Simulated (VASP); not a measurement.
# YS in VASP: further runs

YS is run at these levels: PBEsol, PBE; tasks: single point.

Program: VASP 6.6.1. These are calculated values, not measurements. Logs are shortened: lines on timing, memory, paths and dates and some standing lists are left out, and cuts for length are marked.

### 1 The cell of the first run

Symmetry: Pm-3m, No. 221, cubic system. Conventional cell: a = 3.409 Å, b = 3.409 Å, c = 3.409 Å, α = 90.00°, β = 90.00°, γ = 90.00°. Y (site symmetry m-3m) has 8 S at 2.95 Å and 6 Y at 3.41 Å within 3.9 Å. S (site symmetry m-3m) has 8 Y at 2.95 Å and 6 S at 3.41 Å within 3.9 Å.

### 2 Single point, PBEsol

Contents of INCAR:

```
SYSTEM = YS
PREC     = Accurate       ! precision mode
ENCUT    = 500            ! plane-wave cutoff, eV
EDIFF    = 1E-6           ! SCF threshold, eV
ISMEAR   = 0              ! smearing method
SIGMA    = 0.05           ! smearing width, eV
LREAL    = .FALSE.        ! projectors in reciprocal space
LASPH    = .TRUE.         ! aspherical terms in the spheres
NELM     = 120            ! most SCF steps
ALGO     = Normal         ! electronic algorithm
ISIF     = 2              ! what is computed and relaxed
LWAVE    = .FALSE.        ! write WAVECAR
LCHARG   = .FALSE.        ! write CHGCAR
GGA      = PS             ! functional
NBANDS   = 16             ! bands
GGA_COMPAT= .FALSE.
```

Contents of KPOINTS:

```
Automatic mesh
0
G
  10 10 10
  0 0 0
```

Contents of POSCAR:

```
YS
1.0
    3.4088832752      0.0000000000      0.0000000000
    0.0000000000      3.4088832752      0.0000000000
    0.0000000000      0.0000000000      3.4088832752
Y S
1 1
Direct
    0.0000000000      0.0000000000      0.0000000000
    0.5000000000      0.5000000000      0.5000000000
```

Potentials or basis: VASP PAW PBE potentials, release 64 (Y_sv, S).

Started as:

```
$ cat potpaw_PBE.64/Y_sv/POTCAR potpaw_PBE.64/S/POTCAR > POTCAR
$ mpirun -np 1 vasp_std > vasp.out
```

OUTCAR:

```text
SYSTEM = YS
   PREC = Accurate
   ENCUT = 500
   EDIFF = 1E-6
   ISMEAR = 0
   LREAL = .FALSE.
   LASPH = .TRUE.
   NELM = 120
   ISIF = 2
   GGA = PS

 ion  position               nearest neighbor table
   1  0.000  0.000  0.000-   2 2.95   2 2.95   2 2.95   2 2.95   2 2.95   2 2.95   2 2.95   2 2.95

   2  0.500  0.500  0.500-   1 2.95   1 2.95   1 2.95   1 2.95   1 2.95   1 2.95   1 2.95   1 2.95

  LATTYP: Found a simple cubic cell.
 ALAT       =     3.4088832752

  Lattice vectors:

 A1 = (   3.4088832752,   0.0000000000,   0.0000000000)
 A2 = (   0.0000000000,   3.4088832752,   0.0000000000)
 A3 = (   0.0000000000,   0.0000000000,   3.4088832752)

Analysis of symmetry for initial positions (statically):
=====================================================================
 Subroutine PRICEL returns:
 Original cell was already a primitive cell.

 Routine SETGRP: Setting up the symmetry group for a
 simple cubic supercell.

 Subroutine GETGRP returns: Found 48 space group operations
 (whereof 48 operations were pure point group operations)
 out of a pool of 48 trial point group operations.

The static configuration has the point symmetry O_h .

Analysis of symmetry for dynamics (positions and initial velocities):
=====================================================================
 Subroutine PRICEL returns:
 Original cell was already a primitive cell.

 Routine SETGRP: Setting up the symmetry group for a
 simple cubic supercell.

 Subroutine GETGRP returns: Found 48 space group operations
 (whereof 48 operations were pure point group operations)
 out of a pool of 48 trial point group operations.

The dynamic configuration has the point symmetry O_h .

 Subroutine INISYM returns: Found 48 space group operations
 (whereof 48 operations are pure point group operations),
 and found     1 'primitive' translations

----------------------------------------------------------------------------------------

                                     Primitive cell

  volume of cell :      39.6129

  direct lattice vectors                    reciprocal lattice vectors
     3.408883275  0.000000000  0.000000000     0.293351200  0.000000000  0.000000000
     0.000000000  3.408883275  0.000000000     0.000000000  0.293351200  0.000000000
     0.000000000  0.000000000  3.408883275     0.000000000  0.000000000  0.293351200

  length of vectors
     3.408883275  3.408883275  3.408883275     0.293351200  0.293351200  0.293351200

  position of ions in fractional coordinates (direct lattice)
     0.000000000  0.000000000  0.000000000
     0.500000000  0.500000000  0.500000000

  ion indices of the primitive-cell ions
   primitive index   ion index
                 1           1
                 2           2

----------------------------------------------------------------------------------------

 KPOINTS: Automatic mesh

Automatic generation of k-mesh.
 Grid dimensions read from file:
 generate k-points for:   10   10   10

 Generating k-lattice:

  Cartesian coordinates                     Fractional coordinates (reciprocal lattice)
     0.029335120  0.000000000  0.000000000     0.100000000  0.000000000  0.000000000
     0.000000000  0.029335120  0.000000000     0.000000000  0.100000000  0.000000000
     0.000000000  0.000000000  0.029335120     0.000000000  0.000000000  0.100000000

  Length of vectors
     0.029335120  0.029335120  0.029335120

  Shift w.r.t. Gamma in fractional coordinates (k-lattice)
     0.000000000  0.000000000  0.000000000

 Subroutine IBZKPT returns following result:
 ===========================================

 Found     56 irreducible k-points:

 Following reciprocal coordinates:
            Coordinates               Weight
  0.000000  0.000000  0.000000      1.000000
  0.100000  0.000000  0.000000      6.000000
  0.200000  0.000000  0.000000      6.000000
  0.300000  0.000000  0.000000      6.000000
  0.400000  0.000000  0.000000      6.000000
  0.500000  0.000000  0.000000      3.000000
[... 16 lines left out ...]
  0.200000  0.100000  0.100000     24.000000
  0.300000  0.100000  0.100000     24.000000
 [... further k-points ...]
   k-points           NKPTS =     56   k-points in BZ     NKDIM =     56   number of bands    NBANDS=     16
   number of dos      NEDOS =    301   number of ions     NIONS =      2
   total plane-waves  NPLWV =  21952
   dimension x,y,z NGX =    28 NGY =   28 NGZ =   28
   dimension x,y,z NGXF=    56 NGYF=   56 NGZF=   56
   ions per type =               1   1
   NGX,Y,Z   is equivalent  to a cutoff of  13.66, 13.66, 13.66 a.u.
   NGXF,Y,Z  is equivalent  to a cutoff of  27.31, 27.31, 27.31 a.u.
 SYSTEM =  YS
   PREC   = accura    normal or accurate (medium, high low for compatibility)
   ISTART =      0    job   : 0-new  1-cont  2-samecut
   ICHARG =      2    charge: 1-file 2-atom 10-const
   ISPIN  =      1    spin polarized calculation?
   LNONCOLLINEAR =      F non collinear calculations
   LSORBIT =      F    spin-orbit coupling
   LASPH  =      T    aspherical Exc in radial PAW
   ENCUT  =  500.0 eV  36.75 Ry    6.06 a.u.   6.22  6.22  6.22*2*pi/ulx,y,z
   NELM   =    120;   NELMIN=  2; NELMDL= -5     # of ELM steps
   EDIFF  = 0.1E-05   stopping-criterion for ELM
   LREAL  =      F    real-space projection
[... 7 lines left out ...]
   TEBEG  =    0.0;   TEEND  =   0.0 temperature during run
   PSTRESS=    0.0 pullay stress
   NELECT =      17.0000    total number of electrons
   NUPDOWN=      -1.0000    fix difference up-down
   EMIN   =  10.00;   EMAX   =-10.00  energy-range for DOS
   EFERMI =   0.00;   METHOD = LEGACY
   ISMEAR =     0;   SIGMA  =   0.05  broadening in eV -4-tet -1-fermi 0-gaus
   EFERMI_NEDOS =   21; number of points for ismear=-14 and -15
   IALGO  =     38    algorithm
   IMIX   =      4    mixing-type and parameters
     AMIX     =   0.40;   BMIX     =  1.00
     AMIX_MAG =   1.60;   BMIX_MAG =  1.00
  volume/ion in A,a.u.               =      19.81       133.66
  Fermi-wavevector in a.u.,A,eV,Ry     =   1.234845  2.333518 20.746727  1.524841
  Thomas-Fermi vector in A             =   2.369518
   LORBIT       =      0    0 simple, 1 ext, 2 COOP (PROOUT), +10 PAW based schemes
   GGA     = PS    functional components
   LHFCALC =     F    Hartree Fock is set to
   AEXX    =    0.0000 exact exchange contribution
   IVDW    =     0    specifies the selected vdW correction
   LEPSILON=     F    determine dielectric tensor
   LRPA    =     F    only Hartree local field effects (RPA)
 non-spin polarized calculation
 Gauss-broadening in eV      SIGMA  =   0.05
  energy-cutoff  :      500.00
  volume of cell :       39.61
 maximum number of plane-waves:      1024
 NGX is ok and might be reduce to    28
   NGX = 13   NGY = 13   NGZ = 13

 number of electron      17.0000001 magnetization

 Free energy of the ion-electron system (eV)
  ---------------------------------------------------
  ext. energy  EPLUGINS =         0.00000000
  ---------------------------------------------------
  free energy    TOTEN  =       -14.74543751 eV

  energy without entropy =      -14.74296955  energy(sigma->0) =      -14.74420353

 E-fermi :   6.6991     XC(G=0): -10.9640

 val. band max:        6.6909015773   @ k =   0.4000   0.3000   0.1000
 cond. band min:       6.7320677984   @ k =   0.2000   0.2000   0.1000
 fundamental gap:      0.0411662211
 Fermi energy:         6.6991364387

 k-point     1 :       0.0000    0.0000    0.0000
  band No.  band energies     occupation
      1     -36.2445      2.00000
      2     -16.0762      2.00000
      3     -16.0762      2.00000
      4     -16.0762      2.00000
      5      -7.9556      2.00000
      6       4.2259      2.00000
[... 8 lines left out ...]
     15      16.0135      0.00000
     16      16.0135      0.00000

 k-point     2 :       0.1000    0.0000    0.0000
  band No.  band energies     occupation
      1     -36.2402      2.00000
      2     -16.1389      2.00000
      3     -16.0707      2.00000
      4     -16.0707      2.00000
      5      -7.8529      2.00000
      6       3.3513      2.00000
[... 8 lines left out ...]
     15      15.3187      0.00000
     16      16.2554      0.00000

 k-point     3 :       0.2000    0.0000    0.0000
  band No.  band energies     occupation
      1     -36.2289      2.00000
      2     -16.2985      2.00000
      3     -16.0562      2.00000
      4     -16.0562      2.00000
      5      -7.5741      2.00000
      6       2.0583      2.00000
[... 8 lines left out ...]
     15      13.9723      0.00000
     16      16.9266      0.00000

 k-point     4 :       0.3000    0.0000    0.0000
  band No.  band energies     occupation
      1     -36.2150      2.00000
      2     -16.4872      2.00000
      3     -16.0382      2.00000
      4     -16.0382      2.00000
      5      -7.2016      2.00000
      6       0.8860      2.00000
[... 8 lines left out ...]
     15      12.6615      0.00000
     16      16.2528      0.00000

 k-point     5 :       0.4000    0.0000    0.0000
  band No.  band energies     occupation
      1     -36.2037      2.00000
      2     -16.6336      2.00000
      3     -16.0236      2.00000
      4     -16.0236      2.00000
      5      -6.8658      2.00000
      6       0.0522      2.00000
[... 8 lines left out ...]
     15      11.6902      0.00000
     16      15.0773      0.00000

 k-point     6 :       0.5000    0.0000    0.0000
  band No.  band energies     occupation
      1     -36.1993      2.00000
      2     -16.6882      2.00000
      3     -16.0179      2.00000
      4     -16.0179      2.00000
      5      -6.7259      2.00000
      6      -0.2561      2.00000
[... 8 lines left out ...]
     15      11.7677      0.00000
     16      14.5821      0.00000

 k-point     7 :       0.1000    0.1000    0.0000
  band No.  band energies     occupation
      1     -36.2359      2.00000
      2     -16.1426      2.00000
      3     -16.1222      2.00000
      4     -16.0652      2.00000
      5      -7.7576      2.00000
      6       3.2426      2.00000
[... 8 lines left out ...]
     15      15.2669      0.00000
     16      16.0055      0.00000

 k-point     8 :       0.2000    0.1000    0.0000
  band No.  band energies     occupation
      1     -36.2247      2.00000
      2     -16.2911      2.00000
      3     -16.1139      2.00000
      4     -16.0509      2.00000
      5      -7.4996      2.00000
      6       2.0875      2.00000
[... 8 lines left out ...]
     15      14.2586      0.00000
     16      16.5995      0.00000

 k-point     9 :       0.3000    0.1000    0.0000
  band No.  band energies     occupation
      1     -36.2109      2.00000
      2     -16.4764      2.00000
      3     -16.0935      2.00000
      4     -16.0332      2.00000
      5      -7.1575      2.00000
      6       0.9713      2.00000
[... 8 lines left out ...]
     15      13.0939      0.00000
     16      15.6214      0.00000
[... 172 lines left out ...]
 k-point    19 :       0.4000    0.4000    0.0000
  band No.  band energies     occupation
      1     -36.1648      2.00000
      2     -16.5158      2.00000
      3     -16.4981      2.00000
      4     -15.9776      2.00000
      5      -6.7535      2.00000
      6       1.3855      2.00000
[... 8 lines left out ...]
     15      15.9822      0.00000
     16      16.9792      0.00000

 k-point    20 :       0.5000    0.4000    0.0000
  band No.  band energies     occupation
      1     -36.1607      2.00000
      2     -16.5553      2.00000
      3     -16.4932      2.00000
      4     -15.9727      2.00000
      5      -6.7435      2.00000
      6       1.4223      2.00000
[... 8 lines left out ...]
     15      15.4449      0.00000
     16      16.9517      0.00000

 k-point    21 :       0.5000    0.5000    0.0000
  band No.  band energies     occupation
      1     -36.1566      2.00000
      2     -16.5408      2.00000
      3     -16.5408      2.00000
      4     -15.9679      2.00000
      5      -6.7471      2.00000
      6       1.6796      2.00000
[... 8 lines left out ...]
     15      15.9058      0.00000
     16      15.9058      0.00000

 k-point    22 :       0.1000    0.1000    0.1000
  band No.  band energies     occupation
      1     -36.2317      2.00000
      2     -16.1453      2.00000
      3     -16.1164      2.00000
      4     -16.1164      2.00000
      5      -7.6689      2.00000
      6       3.2125      2.00000
[... 8 lines left out ...]
     15      15.5592      0.00000
     16      15.5592      0.00000

 k-point    23 :       0.2000    0.1000    0.1000
  band No.  band energies     occupation
      1     -36.2205      2.00000
      2     -16.2838      2.00000
      3     -16.1147      2.00000
      4     -16.1011      2.00000
      5      -7.4297      2.00000
      6       2.1406      2.00000
[... 8 lines left out ...]
     15      14.5441      0.00000
     16      16.2754      0.00000

 k-point    24 :       0.3000    0.1000    0.1000
  band No.  band energies     occupation
      1     -36.2067      2.00000
      2     -16.4659      2.00000
      3     -16.0938      2.00000
      4     -16.0821      2.00000
      5      -7.1142      2.00000
      6       1.0621      2.00000
[... 8 lines left out ...]
     15      13.4770      0.00000
     16      15.6855      0.00000

 [... further k-points ...]

------------------------ aborting loop because EDIFF is reached ----------------------------------------

  FORCE on cell =-STRESS in cart. coord.  units (eV):
  Direction    XX          YY          ZZ          XY          YZ          ZX
  --------------------------------------------------------------------------------------
  -------------------------------------------------------------------------------------
  Total       -1.0299649     -1.0299649     -1.0299649      0.0000000      0.0000000     -0.0000000
  in kB      -41.6578285    -41.6578285    -41.6578285      0.0000000      0.0000000     -0.0000000
  external PRESSURE =     -41.6578285 kB  Pullay stress =       0.0000000 kB

 VOLUME and BASIS-vectors are now :
 -----------------------------------------------------------------------------
  energy-cutoff  :      500.00
  volume of cell :       39.61
      direct lattice vectors                 reciprocal lattice vectors
     3.408883275  0.000000000  0.000000000     0.293351200  0.000000000  0.000000000
     0.000000000  3.408883275  0.000000000     0.000000000  0.293351200  0.000000000
     0.000000000  0.000000000  3.408883275     0.000000000  0.000000000  0.293351200

 POSITION                                       TOTAL-FORCE (eV/Angst)
 -----------------------------------------------------------------------------------
      0.00000      0.00000      0.00000         0.000000      0.000000      0.000000
      1.70444      1.70444      1.70444         0.000000      0.000000      0.000000
 -----------------------------------------------------------------------------------
    total drift:                               -0.000000      0.000000      0.000000

  FREE ENERGIE OF THE ION-ELECTRON SYSTEM (eV)
  ---------------------------------------------------
  free  energy   TOTEN  =       -14.7454375067 eV

  energy  without entropy=      -14.7429695502  energy(sigma->0) =      -14.74420353
```

It took 28 s on 1 thread of Intel Xeon (Emerald Rapids), shared host; peak memory 0.19 GiB.

What came out:

- Free energy: -14.7454 eV
- Pressure: -4.2 GPa
- Band gap on the k mesh: zero (an odd number of electrons rules out a gap without spin polarisation)

Caveat: the cell stands under tension; the PAW data sets were made with another functional, which shifts forces and pressure a little; an odd number of electrons without spin polarisation forces a metal; a magnetic or distorted state may lie lower.

[end of part 1 of 2]

The gap in the log of VASP goes by the Fermi energy; the results here count the filled bands.